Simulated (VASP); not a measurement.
# AgBr in VASP: single point with PBE

Aim: the single point of AgBr with PBE.

Everything below comes from runs of VASP 6.6.1. Logs are shortened: lines on timing, memory, paths and dates and some standing lists are left out, and cuts for length are marked.

### 1 The cell of the first run

The cell holds a slab with vacuum, 10 atoms: a = 4.080 Å, b = 4.080 Å, c = 21.540 Å, α = 90.00°, β = 90.00°, γ = 90.00°.

### 2 Single point, PBE

INCAR reads:

```
SYSTEM = AgBr
ALGO = Normal ; DIPOL = 0.5 0.5 0.500
EDIFF = 1E-6 ; EFIELD = -0.1
ENCUT = 520 ; GGA = PE
IDIPOL = 3 ; ISIF = 2
ISMEAR = 0 ; LASPH = .True.
LCHARG = .True. ; LDIPOL = .True.
LELF = .True. ; LREAL = .False.
LVACPOTAV = .True. ; LVHAR = .True.
LWAVE = .False. ; NBANDS = 56
NELM = 100 ; PREC = Accurate
SIGMA = 0.01
```

KPOINTS reads:

```
k-points
0
Gamma
  6 6 1
  0 0 0
```

POSCAR reads:

```
AgBr
1.0
    4.0800061300      0.0000000000      0.0000000000
    0.0000000000      4.0800061300      0.0000000000
    0.0000000000      0.0000000000     21.5400000000
Ag Br
5 5
Direct
    0.5000000000      0.5000000000      0.2321262767
    0.0000000000      0.0000000000      0.3660631383
    0.5000000000      0.5000000000      0.5000000000
    0.0000000000      0.0000000000      0.6339368617
    0.5000000000      0.5000000000      0.7678737233
    0.0000000000      0.0000000000      0.2321262767
    0.5000000000      0.5000000000      0.3660631383
    0.0000000000      0.0000000000      0.5000000000
    0.5000000000      0.5000000000      0.6339368617
    0.0000000000      0.0000000000      0.7678737233
```

Potentials or basis: VASP PAW PBE potentials, release 64 (Ag, Br).

Started as:

```sh
cat potpaw_PBE.64/Ag/POTCAR potpaw_PBE.64/Br/POTCAR > POTCAR
mpirun -np 1 vasp_std > vasp.out
```

OUTCAR:

```text
SYSTEM = AgBr
   EDIFF = 1E-6
   ENCUT = 520
   GGA = PE
   ISIF = 2
   ISMEAR = 0
   LASPH = .True.
   LREAL = .False.
   NELM = 100
   PREC = Accurate

 ion  position               nearest neighbor table
   1  0.500  0.500  0.232-   7 2.88   6 2.89   6 2.89   6 2.89   6 2.89
   2  0.000  0.000  0.366-   6 2.88   8 2.89   7 2.89   7 2.89   7 2.89   7 2.89
   3  0.500  0.500  0.500-   7 2.89   9 2.89   8 2.89   8 2.89   8 2.89   8 2.89
   4  0.000  0.000  0.634-  10 2.88   8 2.89   9 2.89   9 2.89   9 2.89   9 2.89
   5  0.500  0.500  0.768-   9 2.88  10 2.89  10 2.89  10 2.89  10 2.89
   6  0.000  0.000  0.232-   2 2.88   1 2.89   1 2.89   1 2.89   1 2.89
   7  0.500  0.500  0.366-   1 2.88   3 2.89   2 2.89   2 2.89   2 2.89   2 2.89
   8  0.000  0.000  0.500-   2 2.89   4 2.89   3 2.89   3 2.89   3 2.89   3 2.89
   9  0.500  0.500  0.634-   5 2.88   3 2.89   4 2.89   4 2.89   4 2.89   4 2.89
  10  0.000  0.000  0.768-   4 2.88   5 2.89   5 2.89   5 2.89   5 2.89

  LATTYP: Found a simple tetragonal cell.
 ALAT       =     4.0800061300
 C/A-ratio  =     5.2794038327

  Lattice vectors:

 A1 = (   4.0800061300,   0.0000000000,   0.0000000000)
 A2 = (   0.0000000000,   4.0800061300,   0.0000000000)
 A3 = (   0.0000000000,   0.0000000000,  21.5400000000)

Analysis of symmetry for initial positions (statically):
=====================================================================
 Subroutine PRICEL returns:
 Original cell was already a primitive cell.

 Routine SETGRP: Setting up the symmetry group for a
 simple tetragonal supercell.

 Subroutine GETGRP returns: Found 16 space group operations
 (whereof 16 operations were pure point group operations)
 out of a pool of 16 trial point group operations.

The static configuration has the point symmetry D_4h.

Analysis of symmetry for dynamics (positions and initial velocities):
=====================================================================
 An external electric field (EFIELD) may reduce the allowed symmetry operations
 Subroutine PRICEL returns:
 Original cell was already a primitive cell.

 Routine SETGRP: Setting up the symmetry group for a
 simple tetragonal supercell.

 Subroutine GETGRP returns: Found  8 space group operations
 (whereof  8 operations were pure point group operations)
 out of a pool of 16 trial point group operations.

The dynamic configuration has the point symmetry C_4v.

 Subroutine INISYM returns: Found  8 space group operations
 (whereof  8 operations are pure point group operations),
 and found     1 'primitive' translations

----------------------------------------------------------------------------------------

                                     Primitive cell

  volume of cell :     358.5645

  direct lattice vectors                    reciprocal lattice vectors
     4.080006130  0.000000000  0.000000000     0.245097671  0.000000000  0.000000000
     0.000000000  4.080006130  0.000000000     0.000000000  0.245097671  0.000000000
     0.000000000  0.000000000 21.540000000     0.000000000  0.000000000  0.046425255

  length of vectors
     4.080006130  4.080006130 21.540000000     0.245097671  0.245097671  0.046425255

  position of ions in fractional coordinates (direct lattice)
     0.500000000  0.500000000  0.232126277
     0.000000000  0.000000000  0.366063138
     0.500000000  0.500000000  0.500000000
     0.000000000  0.000000000  0.633936862
     0.500000000  0.500000000  0.767873723
     0.000000000  0.000000000  0.232126277
     0.500000000  0.500000000  0.366063138
     0.000000000  0.000000000  0.500000000
     0.500000000  0.500000000  0.633936862
     0.000000000  0.000000000  0.767873723

  ion indices of the primitive-cell ions
   primitive index   ion index
                 1           1
                 2           2
                 3           3
                 4           4
                 5           5
                 6           6
                 7           7
                 8           8
                 9           9
                10          10

----------------------------------------------------------------------------------------

 KPOINTS: k-points

Automatic generation of k-mesh.
 Grid dimensions read from file:
 generate k-points for:    6    6    1

 Generating k-lattice:

  Cartesian coordinates                     Fractional coordinates (reciprocal lattice)
     0.040849612  0.000000000  0.000000000     0.166666667  0.000000000  0.000000000
     0.000000000  0.040849612  0.000000000     0.000000000  0.166666667  0.000000000
     0.000000000  0.000000000  0.046425255     0.000000000  0.000000000  1.000000000

  Length of vectors
     0.040849612  0.040849612  0.046425255

  Shift w.r.t. Gamma in fractional coordinates (k-lattice)
     0.000000000  0.000000000  0.000000000

 Subroutine IBZKPT returns following result:
 ===========================================

 Found     10 irreducible k-points:

 Following reciprocal coordinates:
            Coordinates               Weight
  0.000000  0.000000  0.000000      1.000000
  0.166667  0.000000  0.000000      4.000000
  0.333333  0.000000  0.000000      4.000000
  0.500000  0.000000  0.000000      2.000000
  0.166667  0.166667  0.000000      4.000000
  0.333333  0.166667  0.000000      8.000000
  0.500000  0.166667  0.000000      4.000000
  0.333333  0.333333  0.000000      4.000000
  0.500000  0.333333  0.000000      4.000000
  0.500000  0.500000  0.000000      1.000000
   k-points           NKPTS =     10   k-points in BZ     NKDIM =     10   number of bands    NBANDS=     56
   number of dos      NEDOS =    301   number of ions     NIONS =     10
   total plane-waves  NPLWV = 144000
   dimension x,y,z NGX =    30 NGY =   30 NGZ =  160
   dimension x,y,z NGXF=    60 NGYF=   60 NGZF=  320
   ions per type =               5   5
   NGX,Y,Z   is equivalent  to a cutoff of  12.22, 12.22, 12.35 a.u.
   NGXF,Y,Z  is equivalent  to a cutoff of  24.45, 24.45, 24.70 a.u.
 SYSTEM =  AgBr
   PREC   = accura    normal or accurate (medium, high low for compatibility)
   ISTART =      0    job   : 0-new  1-cont  2-samecut
   ICHARG =      2    charge: 1-file 2-atom 10-const
   ISPIN  =      1    spin polarized calculation?
   LNONCOLLINEAR =      F non collinear calculations
   LSORBIT =      F    spin-orbit coupling
   LASPH  =      T    aspherical Exc in radial PAW
   ENCUT  =  520.0 eV  38.22 Ry    6.18 a.u.   7.59  7.59 40.05*2*pi/ulx,y,z
   NELM   =    100;   NELMIN=  2; NELMDL= -5     # of ELM steps
   EDIFF  = 0.1E-05   stopping-criterion for ELM
   LREAL  =      F    real-space projection
   EDIFFG = 0.1E-04   stopping-criterion for IOM
   NSW    =      0    number of steps for IOM
   IBRION =     -1    ionic relax: 0-MD 1-quasi-New 2-CG
   NFREE  =      0    steps in history (QN), initial steepest desc. (CG)
   ISIF   =      2    stress and relaxation
   ISYM   =      2    0-nonsym 1-usesym 2-fastsym
   POTIM  = 0.5000    time-step for ionic-motion
   TEBEG  =    0.0;   TEEND  =   0.0 temperature during run
   PSTRESS=    0.0 pullay stress
   NELECT =      90.0000    total number of electrons
   NUPDOWN=      -1.0000    fix difference up-down
   EMIN   =  10.00;   EMAX   =-10.00  energy-range for DOS
   EFERMI =   0.00;   METHOD = LEGACY
   ISMEAR =     0;   SIGMA  =   0.01  broadening in eV -4-tet -1-fermi 0-gaus
   EFERMI_NEDOS =   21; number of points for ismear=-14 and -15
   IALGO  =     38    algorithm
   IMIX   =      4    mixing-type and parameters
     AMIX     =   0.40;   BMIX     =  1.00
     AMIX_MAG =   1.60;   BMIX_MAG =  1.00
  volume/ion in A,a.u.               =      35.86       241.97
  Fermi-wavevector in a.u.,A,eV,Ry     =   1.032682  1.951486 14.509686  1.066432
  Thomas-Fermi vector in A             =   2.166892
   LORBIT       =      0    0 simple, 1 ext, 2 COOP (PROOUT), +10 PAW based schemes
   GGA     = PE    functional components
   LHFCALC =     F    Hartree Fock is set to
   AEXX    =    0.0000 exact exchange contribution
   IVDW    =     0    specifies the selected vdW correction
   LEPSILON=     F    determine dielectric tensor
   LRPA    =     F    only Hartree local field effects (RPA)
 non-spin polarized calculation
 Gauss-broadening in eV      SIGMA  =   0.01
  energy-cutoff  :      520.00
  volume of cell :      358.56
 maximum number of plane-waves:      9701
   NGX = 15   NGY = 15   NGZ = 81

 number of electron      89.9999985 magnetization

 dipolmoment           0.000000      0.000000     -0.111330 electrons x Angstroem

 Free energy of the ion-electron system (eV)
  ---------------------------------------------------
  ext. energy  EPLUGINS =         0.00000000
  ---------------------------------------------------
  free energy    TOTEN  =       -24.73730714 eV

  energy without entropy =      -24.73730714  energy(sigma->0) =      -24.73730714

 E-fermi :   0.7612     XC(G=0):  -7.0726

 val. band max:        0.6831753842   @ k =   0.5000   0.0000   0.0000
 cond. band min:       1.3556041622   @ k =   0.0000   0.0000   0.0000
 fundamental gap:      0.6724287780
 Fermi energy:         0.7611825895

 k-point     1 :       0.0000    0.0000    0.0000
  band No.  band energies     occupation
      1     -14.3033      2.00000
      2     -14.1815      2.00000
      3     -14.0592      2.00000
      4     -13.9525      2.00000
      5     -13.8426      2.00000
      6      -3.6980      2.00000
[... 48 lines left out ...]
     55       7.9592      0.00000
     56       8.0285      0.00000

 k-point     2 :       0.1667    0.0000    0.0000
  band No.  band energies     occupation
      1     -14.2396      2.00000
      2     -14.1259      2.00000
      3     -14.0169      2.00000
      4     -13.9245      2.00000
      5     -13.8202      2.00000
      6      -3.7323      2.00000
[... 48 lines left out ...]
     55       7.5825      0.00000
     56       7.7691      0.00000
[... 411 lines left out ...]
     55       7.6722      0.00000
     56       7.7425      0.00000

 k-point    10 :       0.5000    0.5000    0.0000
  band No.  band energies     occupation
      1     -13.9115      2.00000
      2     -13.8911      2.00000
      3     -13.8484      2.00000
      4     -13.7936      2.00000
      5     -13.7135      2.00000
      6      -3.4907      2.00000
[... 48 lines left out ...]
     55       7.9023      0.00000
     56       8.0725      0.00000

------------------------ aborting loop because EDIFF is reached ----------------------------------------

  FORCE on cell =-STRESS in cart. coord.  units (eV):
  Direction    XX          YY          ZZ          XY          YZ          ZX
  --------------------------------------------------------------------------------------
  -------------------------------------------------------------------------------------
  Total        0.3420944      0.3420944      1.6842324      0.0000000     -0.0000000      0.0000000
  in kB        1.5285836      1.5285836      7.5256715      0.0000000     -0.0000000      0.0000000
  external PRESSURE =       3.5276129 kB  Pullay stress =       0.0000000 kB

 VOLUME and BASIS-vectors are now :
 -----------------------------------------------------------------------------
  energy-cutoff  :      520.00
  volume of cell :      358.56
      direct lattice vectors                 reciprocal lattice vectors
     4.080006130  0.000000000  0.000000000     0.245097671  0.000000000  0.000000000
     0.000000000  4.080006130  0.000000000     0.000000000  0.245097671  0.000000000
     0.000000000  0.000000000 21.540000000     0.000000000  0.000000000  0.046425255

 POSITION                                       TOTAL-FORCE (eV/Angst)
 -----------------------------------------------------------------------------------
      2.04000      2.04000      5.00000        -0.000000      0.000000      0.139503
      0.00000      0.00000      7.88500        -0.000000     -0.000000     -0.002575
      2.04000      2.04000     10.77000        -0.000000      0.000000      0.025270
      0.00000      0.00000     13.65500        -0.000000     -0.000000      0.054976
      2.04000      2.04000     16.54000         0.000000     -0.000000     -0.095354
      0.00000      0.00000      5.00000        -0.000000     -0.000000     -0.280791
      2.04000      2.04000      7.88500        -0.000000     -0.000000     -0.014336
      0.00000      0.00000     10.77000        -0.000000     -0.000000     -0.024978
      2.04000      2.04000     13.65500        -0.000000     -0.000000     -0.038340
      0.00000      0.00000     16.54000        -0.000000     -0.000000      0.236626
 -----------------------------------------------------------------------------------
    total drift:                                0.000000      0.000000     -0.000480

  FREE ENERGIE OF THE ION-ELECTRON SYSTEM (eV)
  ---------------------------------------------------
  free  energy   TOTEN  =       -24.7373071407 eV

  energy  without entropy=      -24.7373071407  energy(sigma->0) =      -24.73730714
```

It took 5.3 min on 1 thread of AMD EPYC 7R43 (Zen 3), shared host; peak memory 0.39 GiB.

Results:

* Free energy: -24.7373 eV
* Largest force: 0.281 eV/Å
* Band gap on the k mesh: 0.67 eV (least direct gap 2.31 eV)

Forces in eV/Å, atoms in the order of the input:
```
Ag   0.000  0.000  0.140
Ag   0.000  0.000 -0.003
Ag   0.000  0.000  0.025
Ag   0.000  0.000  0.055
Ag   0.000  0.000 -0.095
Br   0.000  0.000 -0.281
Br   0.000  0.000 -0.014
Br   0.000  0.000 -0.025
Br   0.000  0.000 -0.038
Br   0.000  0.000  0.237
```

Levels at points of the mesh, in eV from the valence-band top:
| k point | band 42 | band 43 | band 44 | band 45 | band 46 | band 47 | band 48 | band 49 |
| --- | --- | --- | --- | --- | --- | --- | --- | --- |
| (0.00, 0.00, 0.00) | -1.83 | -1.83 | -1.68 | -1.64 | 0.67 | 1.19 | 1.84 | 2.39 |
| (0.50, 0.00, 0.00) | -0.11 | -0.11 | -0.05 | 0.00 | 3.82 | 3.94 | 4.14 | 4.40 |
| (0.50, 0.50, 0.00) | -2.11 | -1.80 | -1.66 | -1.52 | 1.45 | 1.81 | 2.09 | 2.90 |
